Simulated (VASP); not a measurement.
A VASP calculation is set up with these files.

POSCAR:
```
WN
1.0
  2.8900000000   0.0000000000   0.0000000000
 -1.4450000000   2.5028130000   0.0000000000
  0.0000000000   0.0000000000   2.8300000000
N W
1 1
Cart
  0.0000000000   0.0000000000   0.0000000000
 -0.0000014450   1.6685428343   1.4150000000
```

**KPOINTS**
```
kpoints
0
Gamma
  9 9 8
```

**INCAR**
```
SYSTEM  =  WN
PREC  =  Accurate; ENCUT  =  520; LREAL  =  .FALSE.
LASPH  =  .TRUE.
EDIFF  =  1E-6; NELM  =  100; ALGO  =  Normal
LMAXMIX  =  6; LMIXTAU  =  .TRUE.
ISMEAR  =  0; SIGMA  =  0.05
METAGGA  =  R2SCAN; LUSE_VDW  =  .TRUE.; BPARAM  =  11.95
CPARAM  =  0.0093
IBRION  =  2; NSW  =  60; ISIF  =  3
EDIFFG  =  -0.01
LWAVE  =  .FALSE.; LCHARG  =  .FALSE.
```

POTCAR, in this order: N W_sv (PBE.64 set). Program: vasp_std.

Q: Translate this r2SCAN+rVV10 calculation to the unnamed code.

A: One equivalent input (not run):
Unnamed-code input:
```yaml
crystal:
  lattice:
    - [2.8900000, 0.0000000, 0.0000000]
    - [-1.4450000, 2.5028130, 0.0000000]
    - [0.0000000, 0.0000000, 2.8300000]
  atoms:
    - { symbol: N, position: [0.0000000, 0.0000000, 0.0000000] }
    - { symbol: W, position: [0.3333330, 0.6666670, 0.5000000] }
kpoints:
  mp_grid: { grid: [9, 9, 8] }
hamiltonian:
  xc: r2scan
  dispersion: rvv10
  pseudopotentials: { kind: paw }
scf:
  occupations: { method: gaussian, width: 0.05 }
  max_iter: 100
relax:
  max_steps: 60
  f_tol: 0.01
  cell: {}
output: { forces: true, stress: true, eigenvalues: true }
```
What does not carry over: each code has its own PAW files, so the cut-off isn't converted (ENCUT is set for VASP's; basis.ecutwfc is left out, and the unnamed code then takes the one that its files recommend); the unnamed code stops its SCF on the density residual and VASP on the energy change (EDIFF).

The structure comes from a measured WN entry (P-6m2) of the Crystallography Open Database, whose conditions weren't checked. This run relaxes it. Symmetry was kept, so distortions that lower it aren't found.
